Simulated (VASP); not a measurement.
Given:

```yaml
crystal:
  lattice:
    - [0.00000, 3.09142, 3.09142]
    - [3.09142, 0.00000, 3.09142]
    - [3.09142, 3.09142, 0.00000]
  atoms:
    - { symbol: Al, position: [0.00000, 0.00000, 0.00000] }
    - { symbol: Sb, position: [0.25000, 0.25000, 0.25000] }
```

Computed with r2SCAN meta-GGA, VASP's PBE PAW potentials (set 64) (plane waves; VASP). Run with 480 eV cut-off, 8×8×8 Γ-centred mesh, Gaussian smearing of 0.050 eV, potentials Al Sb.

Unless said otherwise, spin-orbit coupling is left out, though it shifts the bands of the heavy elements here.

Each row applies one change to this cell, which was relaxed at other settings and keeps the small stress of the first row; at a fixed cut-off the stress holds a Pulay part, so it need not integrate to ΔE exactly. Stress is in GPa, positive when the cell is compressed; gaps are those on the k-mesh, and 0.00 means metallic.

| change | ΔE (meV/atom) | σxx | σyy | σzz | largest shear component, with its sign (GPa) | largest force (eV/Å) | gap (eV) |
|---|---|---|---|---|---|---|---|
| none | 0.0 | 0.02 | 0.02 | 0.02 | 0.00 | 0.000 | 1.51 |
| atom 2 (Sb) moved by 0.150 Å along y | 45.3 | 0.62 | 0.00 | 0.62 | -3.01 | 1.196 | 0.92 |
| atom 1 (Al) moved by 0.075 Å along z | (withheld) | (withheld) | (withheld) | (withheld) | (withheld) | (withheld) | (withheld) |
| uniaxial strain of +4.0 % along y | 12.3 | -1.38 | -3.29 | -1.38 | 0.00 | 0.000 | 1.42 |
| uniaxial strain of +4.0 % along z | 12.3 | -1.38 | -1.38 | -3.29 | 0.00 | 0.000 | 1.42 |
| atom 1 (Al) moved by -0.025 Å along y | 1.3 | 0.03 | 0.02 | 0.03 | -0.50 | 0.204 | 1.43 |
| biaxial strain of +4.0 % in the xz plane | (withheld) | (withheld) | (withheld) | (withheld) | (withheld) | (withheld) | (withheld) |
| shear strain γ_xz = -1.0 % | 0.5 | 0.03 | 0.03 | 0.03 | 0.59 | 0.074 | 1.49 |
| uniaxial strain of -1.5 % along x | 1.9 | 1.34 | 0.67 | 0.67 | 0.00 | 0.000 | 1.38 |

### Question
What belongs in the gaps?

### Answer

- atom 1 (Al) moved by 0.075 Å along z, ΔE (meV/atom): 11.4
- atom 1 (Al) moved by 0.075 Å along z, σxx: 0.17
- atom 1 (Al) moved by 0.075 Å along z, σyy: 0.17
- atom 1 (Al) moved by 0.075 Å along z, σzz: 0.02
- atom 1 (Al) moved by 0.075 Å along z, largest shear component, with its sign (GPa): 1.50
- atom 1 (Al) moved by 0.075 Å along z, largest force (eV/Å): 0.605
- atom 1 (Al) moved by 0.075 Å along z, gap (eV): 1.24
- biaxial strain of +4.0 % in the xz plane, ΔE (meV/atom): 34.1
- biaxial strain of +4.0 % in the xz plane, σxx: -4.25
- biaxial strain of +4.0 % in the xz plane, σyy: -2.59
- biaxial strain of +4.0 % in the xz plane, σzz: -4.25
- biaxial strain of +4.0 % in the xz plane, largest shear component, with its sign (GPa): 0.00
- biaxial strain of +4.0 % in the xz plane, largest force (eV/Å): 0.000
- biaxial strain of +4.0 % in the xz plane, gap (eV): 1.23

Failed runs are left out, and for metals the shear rows, which the mesh's noise covers.

The compound is AlSb in the zinc blende structure.
